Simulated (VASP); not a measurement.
These are PBEsol GGA, VASP's PBE PAW potentials (set 64) (plane waves; VASP 6.6.1) values and carry that method's errors.

Input for VASP

### KPOINTS
```
Automatic mesh
0
Gamma
8 8 8
0 0 0
```

### POSCAR
```
CsCl
1
    0.0000000000     3.4506232531     3.4506232531
    3.4506232531     0.0000000000     3.4506232531
    3.4506232531     3.4506232531     0.0000000000
Cs Cl
1 1
Direct
  0.0000000000   0.0000000000   0.0000000000
  0.5000000000   0.5000000000   0.5000000000
```

**INCAR**
```
GGA=PS   # PBEsol
SYSTEM=CsCl
LREAL=F   # projection in real space or not
LMAXMIX=4   # l cut-off of mixed one-centre charges
LWAVE=F
LASPH=T   # aspherical one-centre terms
ENCUT=400   # plane-wave cut-off (eV)
NEDOS=601   # DOS grid
LCHARG=T
PREC=Accurate
ISIF=2
EDIFF=1E-7   # SCF stop (eV)
LORBIT=11   # lm-projected
ALGO=Normal   # blocked Davidson
NELM=100   # most electronic steps
ISMEAR=-5   # tetrahedra, Bloechl
```

POTCAR, in this order: Cs_sv Cl (PBE.64 set). Program: vasp_std.

Output of the run:

OSZICAR:
```
       N       E                     dE             d eps       ncg     rms          rms(c)
DAV:   1     0.896122556863E+02    0.89612E+02   -0.58062E+03   696   0.921E+02
DAV:   2    -0.455230334292E+00   -0.90067E+02   -0.84446E+02  1076   0.173E+02
DAV:   3    -0.716810504669E+01   -0.67129E+01   -0.66847E+01   872   0.540E+01
DAV:   4    -0.724236024153E+01   -0.74255E-01   -0.74200E-01   856   0.700E+00
DAV:   5    -0.724351024432E+01   -0.11500E-02   -0.11499E-02   864   0.857E-01    0.228E+00
DAV:   6    -0.688296668571E+01    0.36054E+00   -0.65982E-01   804   0.456E+00    0.160E+00
DAV:   7    -0.685713306704E+01    0.25834E-01   -0.18659E-01   828   0.232E+00    0.962E-01
DAV:   8    -0.686938224758E+01   -0.12249E-01   -0.16039E-02   752   0.968E-01    0.147E-01
DAV:   9    -0.687251130584E+01   -0.31291E-02   -0.58596E-03   796   0.456E-01    0.125E-01
DAV:  10    -0.687311556404E+01   -0.60426E-03   -0.59518E-04   740   0.182E-01    0.219E-02
DAV:  11    -0.687316923828E+01   -0.53674E-04   -0.11627E-04   808   0.694E-02    0.790E-03
DAV:  12    -0.687318574330E+01   -0.16505E-04   -0.27193E-05   728   0.353E-02    0.314E-03
DAV:  13    -0.687318599044E+01   -0.24715E-06   -0.55363E-07   892   0.481E-03    0.707E-04
DAV:  14    -0.687318612352E+01   -0.13308E-06   -0.21429E-07   720   0.317E-03    0.172E-04
DAV:  15    -0.687318611071E+01    0.12808E-07   -0.12554E-08   576   0.758E-04
   1 F= -.68731861E+01 E0= -.68731861E+01  d E =0.000000E+00
```

File OUTCAR:
```
------------------------ aborting loop because EDIFF is reached ----------------------------------------
  FORCE on cell =-STRESS in cart. coord.  units (eV):
  Direction    XX          YY          ZZ          XY          YZ          ZX
  --------------------------------------------------------------------------------------
  Total        0.0018979      0.0018979      0.0018979     -0.0000000      0.0000000      0.0000000
  in kB        0.0370051      0.0370051      0.0370051     -0.0000000      0.0000000      0.0000000
  external PRESSURE =       0.0370051 kB  Pullay stress =       0.0000000 kB
  volume of cell :       82.17
      direct lattice vectors                 reciprocal lattice vectors
     0.000000000  3.450623253  3.450623253    -0.144901359  0.144901359  0.144901359
     3.450623253  0.000000000  3.450623253     0.144901359 -0.144901359  0.144901359
     3.450623253  3.450623253  0.000000000     0.144901359  0.144901359 -0.144901359
 POSITION                                       TOTAL-FORCE (eV/Angst)
 -----------------------------------------------------------------------------------
      0.00000      0.00000      0.00000         0.000000      0.000000      0.000000
      3.45062      3.45062      3.45062        -0.000000     -0.000000     -0.000000
 -----------------------------------------------------------------------------------
    total drift:                                0.000000     -0.000000      0.000000
  FREE ENERGIE OF THE ION-ELECTRON SYSTEM (eV)
  ---------------------------------------------------
  free  energy   TOTEN  =        -6.8731861107 eV

  energy  without entropy=       -6.8731861107  energy(sigma->0) =       -6.87318611

 total charge

# of ion       s       p       d       tot
------------------------------------------
    1        1.853   4.699   0.031   6.583
    2        1.581   3.524   0.000   5.105
--------------------------------------------------
tot          3.433   8.223   0.031  11.688
```
(Selected blocks of OUTCAR.)

The structure was generated: CsCl was put into the rock salt type (Fm-3m), which need not be its known phase. It was relaxed first, which changed the volume by -21 %.
